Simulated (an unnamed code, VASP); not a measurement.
# Cross-check of TiO2 between VASP and the unnamed code, part 3 of 3

One calculation is typed for both programs; each brings its own data sets. How far apart do they land? The cell is taken from a series of runs on this material, whose earlier steps may have relaxed, scaled, displaced or heated it; both programs get it as it stands.

VASP 6.6.1 and the unnamed code.

So far: VASP: zone-centre phonons, PBE, pair 1; the unnamed code: zone-centre phonons, PBE, pair 1; Comparison; the unnamed code: zone-centre phonons, PBE, pair 2; VASP: zone-centre phonons, PBE, pair 2; Differences.

**8. VASP: zone-centre phonons, PBE, pair 3**

Level of this step: PBE, no spin polarisation; plane waves and PAW (Ti_sv, O) (VASP).

Second derivatives magnify differences that forces hide, and they need a tight electronic threshold.

Contents of INCAR:

```
SYSTEM = TiO2
PREC = Accurate
ENCUT = 600
EDIFF = 1E-08
NELM = 120
ISMEAR = 0
SIGMA = 0.01
LREAL = .FALSE.
ALGO = Normal
GGA = PE
NBANDS = 18
LASPH = .TRUE.
LORBIT = 11
LWAVE = .FALSE.
LCHARG = .FALSE.
ISIF = 2
IBRION = 8
GGA_COMPAT = .FALSE.
EFERMI = MIDGAP
NELMDL = -8
KPAR = 2
```

Contents of POSCAR:

```
TiO2
1.0
    2.8816503617      0.0000000000      0.0000000000
   -1.4408251808      2.5454940664      0.0000000000
    0.0000000000      0.0000000000     28.7000000000
Ti O
1 2
Direct
    0.3329449810      0.6658899620      0.3484320557
    0.6668608428      0.3337216857      0.3875582733
    0.6668608428      0.3337216857      0.3093058381
```

Contents of KPOINTS:

```
Automatic mesh
0
Gamma
12 12 1
0 0 0
```

The projector-augmented-wave data sets are Ti_sv and O (PBE family, release 64).

The run is started by

```console
mpirun -np 2 vasp_std
```

Numbers of over 12 decimals in the logs are rounded to 6 here.

Log:

```text
[... set-up lines as in an earlier step ...]
 entering main loop
       N       E                     dE             d eps       ncg     rms          rms(c)
DAV:   1     0.236306372641E+03    0.23631E+03   -0.12434E+04  1900   0.119E+03
DAV:   2     0.508541678516E+01   -0.23122E+03   -0.22401E+03  2100   0.301E+02
DAV:   3    -0.318711973528E+02   -0.36957E+02   -0.36779E+02  2346   0.124E+02
DAV:   4    -0.334210810007E+02   -0.15499E+01   -0.15476E+01  2202   0.243E+01
[...]
DAV:  30    -0.251316953124E+02   -0.22394E-07    0.26484E-11  1026   0.144E-04    0.312E-05
DAV:  31    -0.251316953224E+02   -0.10075E-07    0.75397E-11   988   0.102E-04    0.212E-05
DAV:  32    -0.251316953308E+02   -0.83501E-08    0.10104E-10  1010   0.944E-05
   1 F= -.25131695E+02 E0= -.25131695E+02  d E =0.000000E+00
 Linear response reoptimize wavefunctions to high precision
DAV:   1    -0.251316953329E+02   -0.21146E-08    0.18944E-10  1044   0.406E-05
DAV:   2    -0.251316953329E+02    0.40018E-10    0.20172E-10   988   0.161E-05
 Linear response DOF=           6
 Linear response progress:
[...]
RMM:  14    -0.358092819256E+00   -0.15298E-06   -0.34587E-07  3831   0.468E-04    0.179E-05
RMM:  15    -0.358092740136E+00    0.79120E-07    0.19856E-08  3874   0.270E-04    0.773E-06
RMM:  16    -0.358092731613E+00    0.85232E-08   -0.58013E-09  3801   0.162E-04    0.365E-06
 first order change of Fermi-energy  -0.48860E+00
 force on displaced ion       2 direction 2 :   0.000   0.203   0.377
 Linear response progress:
  Degree of freedom:   6/  6
       N       E                     dE             d eps       ncg     rms          rms(c)
RMM:   1    -0.423628575045E+00   -0.42363E+00    0.12211E-01  3334   0.380E+00
RMM:   2    -0.406470387529E+00    0.17158E-01   -0.15642E-02  2997   0.910E-01    0.273E-01
RMM:   3    -0.407416393860E+00   -0.94601E-03   -0.22126E-03  3042   0.297E-01    0.160E-01
RMM:   4    -0.408152897690E+00   -0.73650E-03   -0.14681E-03  2909   0.269E-01    0.142E-01
[...]
RMM:  22    -0.408322026296E+00    0.62373E-07    0.19717E-07  3422   0.792E-05    0.107E-05
RMM:  23    -0.408322017045E+00    0.92510E-08    0.15238E-07  3592   0.482E-05    0.194E-06
RMM:  24    -0.408322011518E+00    0.55266E-08    0.11632E-08  3685   0.275E-05    0.518E-06
 first order change of Fermi-energy  -0.21735E+01
 force on displaced ion       2 direction 3 :   0.000   0.449 -21.078
 Linear response finished
```

OUTCAR, selected parts (step 8):

```text
  Total       -0.5109067     -1.3606123      0.0670060     -0.0000000      0.0000000      0.0000000
  in kB       -3.8882745    -10.3549902      0.5099514     -0.0000000      0.0000000      0.0000000
  external PRESSURE =      -4.5777711 kB  Pullay stress =       0.0000000 kB

 POSITION                                       TOTAL-FORCE (eV/Angst)
 -----------------------------------------------------------------------------------
      0.00000      1.69502     10.00000         0.000000      0.008928      0.000000
      1.44083      0.84949     11.12292        -0.000000     -0.004464      0.065904
      1.44083      0.84949      8.87708        -0.000000     -0.004464     -0.065904
 -----------------------------------------------------------------------------------
    total drift:                                0.000001      0.000105      0.000045

[... 1 part as in an earlier step ...]

[... 1 further part left out ...]
```

**9. The unnamed code: zone-centre phonons, PBE, pair 3**

The same cell, functional and mesh now go to the unnamed code, which takes its cutoff from its data sets.

The cell is taken from a series of runs on this material, whose earlier steps may have relaxed, scaled, displaced or heated it; both programs get it as it stands.

Contents of input.yaml:

```yaml
crystal:
  lattice:
    - [2.8816503617, 0.0, 0.0]
    - [-1.4408251808, 2.5454940664, 0.0]
    - [0.0, 0.0, 28.7]
  atoms:
    - { symbol: Ti, position: [0.332944981, 0.665889962, 0.3484320557] }
    - { symbol: O, position: [0.6668608428, 0.3337216857, 0.3875582733] }
    - { symbol: O, position: [0.6668608428, 0.3337216857, 0.3093058381] }
  periodic: [true, true, false]
kpoints:
  mp_grid: { grid: [12, 12, 1] }
hamiltonian:
  xc: pbe
  pseudopotentials: { kind: paw, paw: { folder: soft_1 } }
scf:
  occupations: { method: fixed }
output:
  eigenvalues: true
phonons:
  method: dfpt
```

The run is started by

```console
dft run input.yaml --threads 4 --pin off --max-ram 16384MiB --backend cpu --events-out ev --progress --plain --runs-dir out
```

Log:

```text
[...]
Crystal: 3 atoms, lattice volume = 210.521 Å³
Basis set: ecut = 420 eV, 4091 PW (Γ), exchange–correlation on 40×40×384 points (8 copies of the dense FFT grid, shifted against one another)
Bands: 16, of which v1, the nominal top of the filled ones, is band 12 counted from 1 (11 counted from 0)
Symmetry: 4 space group operations
[...]
k-point 2: bands = [... 8 lower, -11.0410, -10.6008, -10.4194, -8.5014, -6.1378, -4.5435, -4.4024, -4.1821]
  k-point 42: bands = [... 8 lower, -11.5010, -10.7360, -10.5222, -8.6420, -7.3282, -5.0588, -4.0340, -3.9986]
[...]
ASR residual: 2.348e-4 → 0.000e0 eV/Å²; symmetrization residual: 5.002e-6 eV/Å²
[...]
ASR residual per site (eV/Å²): 3.90e-5 2.35e-4 1.48e-4
  Γ frequencies (cm⁻¹): -321.10 -316.65 0.00 0.00 0.00 386.61 391.81 585.86 715.40
[...]
[key lines of the parts left out:]
SCF converged after 16 iterations
Free energy (F): -3636.953117 eV
Fermi energy:    -8.451202 eV
```

It took 82 s on 4 threads of Arm Neoverse N1, shared host; peak memory 0.86 GiB.

**10. Comparison**

Compared:

```
                                              quantity  unnamed   VASP  difference
optical mode 1 (imaginary, printed as negative) (cm⁻¹)  -321.1  -319.8        -1.3
optical mode 2 (imaginary, printed as negative) (cm⁻¹)  -316.6  -315.2        -1.4
                                 optical mode 3 (cm⁻¹)   386.6   391.9     -1.36 %
                                 optical mode 4 (cm⁻¹)   391.8   397.5     -1.44 %
                                 optical mode 5 (cm⁻¹)   585.9   584.4     +0.26 %
                                 optical mode 6 (cm⁻¹)   715.4   715.6     -0.03 %
```

Modes are paired by rising frequency, not by their patterns, so a pair may set unlike modes beside each other; they are those without the splitting of longitudinal modes. Where the cell holds vacuum, a pressure given here is an average over it and none of the material.

**11. Summary of results**

| Item | Value |
| --- | --- |
| r.m.s. difference of the optical zone-centre modes, each program's sorted by frequency (zone-centre phonons, PBE, pair 1) | 3.3 cm⁻¹ |
| difference in optical mode 3 to 4 (zone-centre phonons, PBE, pair 1) | -1.4 % |
| r.m.s. difference of the optical zone-centre modes, each program's sorted by frequency (zone-centre phonons, PBE, pair 2) | 3.2 cm⁻¹ |
| difference in optical mode 4 (zone-centre phonons, PBE, pair 2) | -1.4 % |
| r.m.s. difference of the optical zone-centre modes, each program's sorted by frequency (zone-centre phonons, PBE, pair 3) | 3.3 cm⁻¹ |
| difference in optical mode 4 (zone-centre phonons, PBE, pair 3) | -1.4 % |

The r.m.s. difference of the optical zone-centre modes, each program's sorted by frequency is 3.3 cm⁻¹ (zone-centre phonons, PBE, pair 1). Among the rows given in per cent, the largest difference of the zone-centre phonons, PBE, pair 1 pair is in optical mode 3 to 4, -1.4 %. Among the rows given in per cent, the largest difference of the zone-centre phonons, PBE, pair 2 pair is in optical mode 4, -1.4 %. Among the rows given in per cent, the largest difference of the zone-centre phonons, PBE, pair 3 pair is in optical mode 4, -1.4 %. Such differences can come from data sets, numerical settings and the points named under the comparisons, not from the functional's error against experiment.

[Lines on the potential files, build, host, timing and source positions are cut from VASP's logs without a mark.]

[Logs are printed without paths, hosts, clocks, repeated set-up lines and the standing remarks that a program may print on its own settings, such as how far it seeks lower states.]

[Hosts, paths, dates, database ids (printed as entryN), source tags and the programs' standing remarks are cut or masked in the printed files.]

[VASP runs that did not converge can be left out without a line of their own.]
